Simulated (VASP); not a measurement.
# ErSbRh3 (P4/mmm) in VASP: a series of runs

Runs on ErSbRh3. Level: PBE. Tasks: single point, relaxation of cell and atoms.

All numbers are computed with VASP 6.6.1; they aren't measurements. Logs are shortened: lines on timing, memory, paths and dates and some standing lists are left out, and cuts for length are marked.

## (1) The cell of the first run

The structure is tetragonal, space group P4/mmm (No. 123). Conventional cell: a = 4.480 Å, b = 4.480 Å, c = 4.681 Å, α = 90.00°, β = 90.00°, γ = 90.00°. Within 3.0 Å of Er (site symmetry 4/mmm) lie 6 Rh at 2.24 to 2.34 Å. Sb (site symmetry 4/mmm) has 4 Rh at 2.24 Å within 3.0 Å. Rh (site symmetry mmm) has 2 Er at 2.24 Å and 2 Sb at 2.24 Å within 3.0 Å. Rh (site symmetry 4/mmm) has 2 Er at 2.34 Å within 3.1 Å.

The cell was built from a structure type or drawn by symmetry, and may not be a known phase.

## (2) Single point, PBE

Contents of INCAR:

```
SYSTEM = ErSbRh3
PREC = Accurate
ENCUT = 500
EDIFF = 1E-6
ISMEAR = 0
SIGMA = 0.1
LREAL = .FALSE.
LASPH = .TRUE.
NELM = 200
ALGO = Normal
ISIF = 2
LWAVE = .FALSE.
LCHARG = .FALSE.
GGA = PE
NBANDS = 38
GGA_COMPAT = .FALSE.
LMAXMIX = 6
```

Contents of KPOINTS:

```
regular mesh
0
G
  4 4 4
  0 0 0
```

Contents of POSCAR:

```
ErSbRh3
1.0
    4.4803998700      0.0000000000      0.0000000000
    0.0000000000      4.4803998700      0.0000000000
    0.0000000000      0.0000000000      4.6810958200
Er Sb Rh
1 1 3
Direct
    0.0000000000      0.0000000000      0.0000000000
    0.5000000000      0.5000000000      0.0000000000
    0.0000000000      0.5000000000      0.0000000000
    0.5000000000      0.0000000000      0.0000000000
    0.0000000000      0.0000000000      0.5000000000
```

Potentials or basis: VASP PAW PBE potentials, release 64 (Er_3, Sb, Rh_pv), 4f in core.

Command:

```bash
cat potpaw_PBE.64/Er_3/POTCAR potpaw_PBE.64/Sb/POTCAR potpaw_PBE.64/Rh_pv/POTCAR > POTCAR
mpirun -np 1 vasp_std > vasp.out
```

OUTCAR:

```text
SYSTEM = ErSbRh3
   PREC = Accurate
   ENCUT = 500
   EDIFF = 1E-6
   ISMEAR = 0
   LREAL = .FALSE.
   LASPH = .TRUE.
   NELM = 200
   ISIF = 2
   GGA = PE

 ion  position               nearest neighbor table
   1  0.000  0.000  0.000-   3 2.24   4 2.24   3 2.24   4 2.24   5 2.34   5 2.34   2 3.17   2 3.17
                             2 3.17   2 3.17
   2  0.500  0.500  0.000-   3 2.24   4 2.24   4 2.24   3 2.24   1 3.17   1 3.17   1 3.17   1 3.17

   3  0.000  0.500  0.000-   1 2.24   2 2.24   1 2.24   2 2.24   4 3.17   4 3.17   4 3.17   4 3.17
                             5 3.24   5 3.24   5 3.24   5 3.24
   4  0.500  0.000  0.000-   1 2.24   2 2.24   2 2.24   1 2.24   3 3.17   3 3.17   3 3.17   3 3.17
                             5 3.24   5 3.24   5 3.24   5 3.24
   5  0.000  0.000  0.500-   1 2.34   1 2.34   4 3.24   3 3.24   3 3.24   4 3.24   3 3.24   3 3.24
                             4 3.24   4 3.24

  LATTYP: Found a simple tetragonal cell.
 ALAT       =     4.4803998700
 C/A-ratio  =     1.0447942049

  Lattice vectors:

 A1 = (   4.4803998700,   0.0000000000,   0.0000000000)
 A2 = (   0.0000000000,   4.4803998700,   0.0000000000)
 A3 = (   0.0000000000,   0.0000000000,   4.6810958200)

Analysis of symmetry for initial positions (statically):
=====================================================================
 Subroutine PRICEL returns:
 Original cell was already a primitive cell.

 Routine SETGRP: Setting up the symmetry group for a
 simple tetragonal supercell.

 Subroutine GETGRP returns: Found 16 space group operations
 (whereof 16 operations were pure point group operations)
 out of a pool of 16 trial point group operations.

The static configuration has the point symmetry D_4h.

Analysis of symmetry for dynamics (positions and initial velocities):
=====================================================================
 Subroutine PRICEL returns:
 Original cell was already a primitive cell.

 Routine SETGRP: Setting up the symmetry group for a
 simple tetragonal supercell.

 Subroutine GETGRP returns: Found 16 space group operations
 (whereof 16 operations were pure point group operations)
 out of a pool of 16 trial point group operations.

The dynamic configuration has the point symmetry D_4h.

 Subroutine INISYM returns: Found 16 space group operations
 (whereof 16 operations are pure point group operations),
 and found     1 'primitive' translations

----------------------------------------------------------------------------------------

                                     Primitive cell

  volume of cell :      93.9682

  direct lattice vectors                    reciprocal lattice vectors
     4.480399870  0.000000000  0.000000000     0.223194364  0.000000000  0.000000000
     0.000000000  4.480399870  0.000000000     0.000000000  0.223194364  0.000000000
     0.000000000  0.000000000  4.681095820     0.000000000  0.000000000  0.213625193

  length of vectors
     4.480399870  4.480399870  4.681095820     0.223194364  0.223194364  0.213625193

  position of ions in fractional coordinates (direct lattice)
     0.000000000  0.000000000  0.000000000
     0.500000000  0.500000000  0.000000000
     0.000000000  0.500000000  0.000000000
     0.500000000  0.000000000  0.000000000
     0.000000000  0.000000000  0.500000000

  ion indices of the primitive-cell ions
   primitive index   ion index
                 1           1
                 2           2
                 3           3
                 4           4
                 5           5

----------------------------------------------------------------------------------------

 KPOINTS: regular mesh

Automatic generation of k-mesh.
 Grid dimensions read from file:
 generate k-points for:    4    4    4

 Generating k-lattice:

  Cartesian coordinates                     Fractional coordinates (reciprocal lattice)
     0.055798591  0.000000000  0.000000000     0.250000000  0.000000000  0.000000000
     0.000000000  0.055798591  0.000000000     0.000000000  0.250000000  0.000000000
     0.000000000  0.000000000  0.053406298     0.000000000  0.000000000  0.250000000

  Length of vectors
     0.055798591  0.055798591  0.053406298

  Shift w.r.t. Gamma in fractional coordinates (k-lattice)
     0.000000000  0.000000000  0.000000000

 Subroutine IBZKPT returns following result:
 ===========================================

 Found     18 irreducible k-points:

 Following reciprocal coordinates:
            Coordinates               Weight
  0.000000  0.000000  0.000000      1.000000
  0.250000  0.000000  0.000000      4.000000
  0.500000  0.000000  0.000000      2.000000
  0.250000  0.250000  0.000000      4.000000
  0.500000  0.250000  0.000000      4.000000
  0.500000  0.500000  0.000000      1.000000
[... 10 lines left out ...]
  0.500000  0.250000  0.500000      4.000000
  0.500000  0.500000  0.500000      1.000000
   k-points           NKPTS =     18   k-points in BZ     NKDIM =     18   number of bands    NBANDS=     38
   number of dos      NEDOS =    301   number of ions     NIONS =      5
   total plane-waves  NPLWV =  46656
   dimension x,y,z NGX =    36 NGY =   36 NGZ =   36
   dimension x,y,z NGXF=    72 NGYF=   72 NGZF=   72
   ions per type =               1   1   3
   NGX,Y,Z   is equivalent  to a cutoff of  13.36, 13.36, 12.79 a.u.
   NGXF,Y,Z  is equivalent  to a cutoff of  26.72, 26.72, 25.57 a.u.
 SYSTEM =  ErSbRh3
   PREC   = accura    normal or accurate (medium, high low for compatibility)
   ISTART =      0    job   : 0-new  1-cont  2-samecut
   ICHARG =      2    charge: 1-file 2-atom 10-const
   ISPIN  =      1    spin polarized calculation?
   LNONCOLLINEAR =      F non collinear calculations
   LSORBIT =      F    spin-orbit coupling
   LASPH  =      T    aspherical Exc in radial PAW
   ENCUT  =  500.0 eV  36.75 Ry    6.06 a.u.   8.17  8.17  8.53*2*pi/ulx,y,z
   NELM   =    200;   NELMIN=  2; NELMDL= -5     # of ELM steps
   EDIFF  = 0.1E-05   stopping-criterion for ELM
   LREAL  =      F    real-space projection
   EDIFFG = 0.1E-04   stopping-criterion for IOM
   NSW    =      0    number of steps for IOM
   IBRION =     -1    ionic relax: 0-MD 1-quasi-New 2-CG
   NFREE  =      0    steps in history (QN), initial steepest desc. (CG)
   ISIF   =      2    stress and relaxation
   ISYM   =      2    0-nonsym 1-usesym 2-fastsym
   POTIM  = 0.5000    time-step for ionic-motion
   TEBEG  =    0.0;   TEEND  =   0.0 temperature during run
   PSTRESS=    0.0 pullay stress
   NELECT =      59.0000    total number of electrons
   NUPDOWN=      -1.0000    fix difference up-down
   EMIN   =  10.00;   EMAX   =-10.00  energy-range for DOS
   EFERMI =   0.00;   METHOD = LEGACY
   ISMEAR =     0;   SIGMA  =   0.10  broadening in eV -4-tet -1-fermi 0-gaus
   EFERMI_NEDOS =   21; number of points for ismear=-14 and -15
   IALGO  =     38    algorithm
   IMIX   =      4    mixing-type and parameters
     AMIX     =   0.40;   BMIX     =  1.00
     AMIX_MAG =   1.60;   BMIX_MAG =  1.00
  volume/ion in A,a.u.               =      18.79       126.83
  Fermi-wavevector in a.u.,A,eV,Ry     =   1.401840  2.649094 26.737565  1.965156
  Thomas-Fermi vector in A             =   2.524661
   LORBIT       =      0    0 simple, 1 ext, 2 COOP (PROOUT), +10 PAW based schemes
   GGA     = PE    functional components
   LHFCALC =     F    Hartree Fock is set to
   AEXX    =    0.0000 exact exchange contribution
   IVDW    =     0    specifies the selected vdW correction
   LEPSILON=     F    determine dielectric tensor
   LRPA    =     F    only Hartree local field effects (RPA)
 non-spin polarized calculation
 Gauss-broadening in eV      SIGMA  =   0.10
  energy-cutoff  :      500.00
  volume of cell :       93.97
 maximum number of plane-waves:      2416
 NGX is ok and might be reduce to    36
   NGX = 17   NGY = 17   NGZ = 17

 number of electron      58.9999987 magnetization

 Free energy of the ion-electron system (eV)
  ---------------------------------------------------
  ext. energy  EPLUGINS =         0.00000000
  ---------------------------------------------------
  free energy    TOTEN  =       -19.86513106 eV

  energy without entropy =      -19.85539839  energy(sigma->0) =      -19.86026472

 E-fermi :   7.9397     XC(G=0): -11.4343

 val. band max:        7.7911297611   @ k =   0.5000   0.5000   0.5000
 cond. band min:       7.9684258389   @ k =   0.5000   0.5000   0.2500
 fundamental gap:      0.1772960779
 Fermi energy:         7.9397343683

 k-point     1 :       0.0000    0.0000    0.0000
  band No.  band energies     occupation
      1     -39.2314      2.00000
      2     -39.2314      2.00000
      3     -39.1162      2.00000
      4     -39.1162      2.00000
      5     -38.2795      2.00000
      6     -38.2572      2.00000
[... 30 lines left out ...]
     37      14.9199      0.00000
     38      16.0564      0.00000

 k-point     2 :       0.2500    0.0000    0.0000
  band No.  band energies     occupation
      1     -39.2165      2.00000
      2     -39.1587      2.00000
      3     -39.1277      2.00000
      4     -39.0830      2.00000
      5     -38.2740      2.00000
      6     -38.2581      2.00000
[... 30 lines left out ...]
     37      14.1974      0.00000
     38      14.4454      0.00000

 k-point     3 :       0.5000    0.0000    0.0000
  band No.  band energies     occupation
      1     -39.1953      2.00000
      2     -39.1454      2.00000
      3     -39.1047      2.00000
      4     -39.0304      2.00000
      5     -38.2657      2.00000
      6     -38.2620      2.00000
[... 30 lines left out ...]
     37      13.5393      0.00000
[... 535 lines left out ...]
 k-point    17 :       0.5000    0.2500    0.5000
  band No.  band energies     occupation
      1     -39.1733      2.00000
      2     -39.1117      2.00000
      3     -39.0513      2.00000
      4     -39.0290      2.00000
      5     -38.2620      2.00000
      6     -38.2615      2.00000
[... 30 lines left out ...]
     37      12.1080      0.00000
     38      14.4702      0.00000

 k-point    18 :       0.5000    0.5000    0.5000
  band No.  band energies     occupation
      1     -39.1847      2.00000
      2     -39.0307      2.00000
      3     -39.0248      2.00000
      4     -39.0143      2.00000
      5     -38.2601      2.00000
      6     -38.2601      2.00000
[... 30 lines left out ...]
     37      11.5640      0.00000
     38      11.9200      0.00000

------------------------ aborting loop because EDIFF is reached ----------------------------------------

  FORCE on cell =-STRESS in cart. coord.  units (eV):
  Direction    XX          YY          ZZ          XY          YZ          ZX
  --------------------------------------------------------------------------------------
  -------------------------------------------------------------------------------------
  Total       55.9229063     55.9229063     10.4826944      0.0000000      0.0000000      0.0000000
  in kB      953.4967842    953.4967842    178.7320447      0.0000000      0.0000000      0.0000000
  external PRESSURE =     695.2418710 kB  Pullay stress =       0.0000000 kB

 VOLUME and BASIS-vectors are now :
 -----------------------------------------------------------------------------
  energy-cutoff  :      500.00
  volume of cell :       93.97
      direct lattice vectors                 reciprocal lattice vectors
     4.480399870  0.000000000  0.000000000     0.223194364  0.000000000  0.000000000
     0.000000000  4.480399870  0.000000000     0.000000000  0.223194364  0.000000000
     0.000000000  0.000000000  4.681095820     0.000000000  0.000000000  0.213625193

 POSITION                                       TOTAL-FORCE (eV/Angst)
 -----------------------------------------------------------------------------------
      0.00000      0.00000      0.00000         0.000000      0.000000      0.000000
      2.24020      2.24020      0.00000         0.000000      0.000000      0.000000
      0.00000      2.24020      0.00000         0.000000      0.000000      0.000000
      2.24020      0.00000      0.00000         0.000000      0.000000      0.000000
      0.00000      0.00000      2.34055         0.000000      0.000000      0.000000
 -----------------------------------------------------------------------------------
    total drift:                                0.000000     -0.000000     -0.000000

  FREE ENERGIE OF THE ION-ELECTRON SYSTEM (eV)
  ---------------------------------------------------
  free  energy   TOTEN  =       -19.8651310594 eV

  energy  without entropy=      -19.8553983895  energy(sigma->0) =      -19.86026472
```

Wall time 34 s (1 thread of AMD EPYC 9R45 (Zen 5), shared host); peak memory 0.2 GiB.

Results:

```
Free energy            : -19.8651 eV
Pressure               : 69.5 GPa
Band gap on the k mesh : zero (an odd number of electrons rules out a gap without spin polarisation)
```

Levels at points of the mesh, in eV from the Fermi level:
```
           k point  band 27  band 28  band 29  band 30  band 31  band 32
(0.00, 0.00, 0.00)    -1.80    -0.94    -0.57    -0.57    -0.51     2.28
(0.50, 0.00, 0.00)    -0.73    -0.57    -0.55     1.16     1.47     2.58
(0.50, 0.50, 0.00)    -0.85    -0.62    -0.52     0.46     0.46     2.72
(0.00, 0.00, 0.50)    -1.17    -0.85    -0.85    -0.63    -0.35     1.81
(0.50, 0.00, 0.50)    -0.60    -0.54    -0.43    -0.35     1.08     1.35
(0.50, 0.50, 0.50)    -0.70    -0.59    -0.42    -0.15     0.97     1.72
```

Caveat: the cell stands under pressure; spin-orbit coupling is left out, which moves the levels of the heavy elements; the 4f electrons are frozen in the core, so they carry no moment and show no levels. Spin polarisation is off, so any magnetic state and its effect on volume and gap are missing.

## (3) Single point, PBE

This run uses another cell than the first one, of 26.71 Å³/atom.

Contents of INCAR:

```
PREC = Accurate
ENCUT = 500
EDIFF = 1E-6
ISMEAR = 0
SIGMA = 0.1
LREAL = False
LASPH = True
NELM = 200
ALGO = Normal
ISIF = 2
LWAVE = False
LCHARG = False
GGA = PE
NBANDS = 38
GGA_COMPAT = False
LMAXMIX = 6
```

Contents of KPOINTS:

```
Automatic mesh
0
Gamma
  4 4 4
```

POSCAR, as its differences from that of step 2:

```diff
@@ -2,5 +2,5 @@
 1.0
-    4.4803998700      0.0000000000      0.0000000000
-    0.0000000000      4.4803998700      0.0000000000
-    0.0000000000      0.0000000000      4.6810958200
+    5.2027030524      0.0000000000      0.0000000000
+    0.0000000000      5.2027030524      0.0000000000
+    0.0000000000      0.0000000000      4.9335984821
 Er Sb Rh
```

Potentials or basis: VASP PAW PBE potentials, release 64 (Er_3, Sb, Rh_pv), 4f in core.

Command:

```bash
cat potpaw_PBE.64/Er_3/POTCAR potpaw_PBE.64/Sb/POTCAR potpaw_PBE.64/Rh_pv/POTCAR > POTCAR
mpirun -np 1 vasp_std > vasp.out
```

It took 54 s on 1 thread of AMD EPYC 9R45 (Zen 5), shared host; peak memory 0.24 GiB.

It converged, with:

- Free energy: -27.0306 eV
- Pressure: 0.7 GPa
- Band gap on the k mesh: zero (an odd number of electrons rules out a gap without spin polarisation)

Stress tensor (GPa, compression positive):
```
0.49 0.00 0.00
0.00 0.49 0.00
0.00 0.00 1.12
```

Levels at points of the mesh, in eV from the Fermi level:
```csv
k point,band 27,band 28,band 29,band 30,band 31,band 32,band 33,band 34
"(0.00, 0.00, 0.00)",-0.59,-0.51,-0.17,-0.17,-0.15,1.26,1.62,3.85
"(0.50, 0.00, 0.00)",-0.31,-0.23,-0.17,0.54,1.28,1.86,1.94,3.24
"(0.50, 0.50, 0.00)",-0.67,-0.38,-0.34,-0.12,-0.12,2.26,2.90,3.24
"(0.00, 0.00, 0.50)",-0.61,-0.61,-0.51,-0.28,-0.24,1.28,1.89,2.26
"(0.50, 0.00, 0.50)",-0.31,-0.24,-0.15,0.17,0.54,1.28,2.28,2.57
"(0.50, 0.50, 0.50)",-0.13,0.13,0.34,0.54,0.54,0.89,0.89,1.56
```

Caveat: spin-orbit coupling is left out, which moves the levels of the heavy elements; the 4f electrons are frozen in the core, so they carry no moment and show no levels. Spin polarisation is off, so any magnetic state and its effect on volume and gap are missing.

(Continued in part 2 of 2.)
